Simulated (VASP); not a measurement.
A convergence study with VASP on CoH (space group Fm-3m): one setting is varied, all else stays as given below, so the limit is that of these other settings.

```
CoH
1.0
    0.00000     1.84296     1.84296
    1.84296     0.00000     1.84296
    1.84296     1.84296     0.00000
Co H
1 1
Direct
  0.00000   0.00000   0.00000
  0.50000   0.50000   0.50000
```

Level of theory: PBEsol GGA, VASP's PBE PAW potentials (set 64) (plane waves; VASP). The tightest run used: 550 eV cut-off, 27×27×27 Γ-centred mesh, tetrahedra with Blöchl corrections, potentials Co H.

```
setting        E (eV/atom)  pressure (GPa)  moment (μB)  irreducible k-points
-------------  -----------  --------------  -----------  --------------------
3×3×3 mesh         -5.5594           -8.67        0.895                     4
4×4×4 mesh         -5.5566           -6.38        1.133                     8
5×5×5 mesh         -5.5847           -7.03        1.140                    10
6×6×6 mesh         -5.5691           -7.10        1.092                    16
7×7×7 mesh         -5.5792           -7.29        1.123                    20
8×8×8 mesh         -5.5748           -7.01        1.126                    29
9×9×9 mesh         -5.5746           -7.03        1.136                    35
10×10×10 mesh      -5.5764           -7.02        1.140                    47
11×11×11 mesh      -5.5759           -6.97        1.145                    56
12×12×12 mesh      -5.5757           -6.98        1.146                    72
```

Problem. These are the cheaper rows. Estimate the results at 27×27×27 mesh, and how far the last row shown lies from them.

Solution. 
| quantity | tightest run | last row shown is off by |
|---|---|---|
| E (eV/atom) | -5.5757 | 0.0000 |
| pressure (GPa) | -6.86 | -0.13 |
| moment (μB) | 1.159 | -0.014 |

The structure comes from a computed database's CoH entry (Fm-3m); how it stands against other phases isn't given here. The cell was not relaxed at this level.
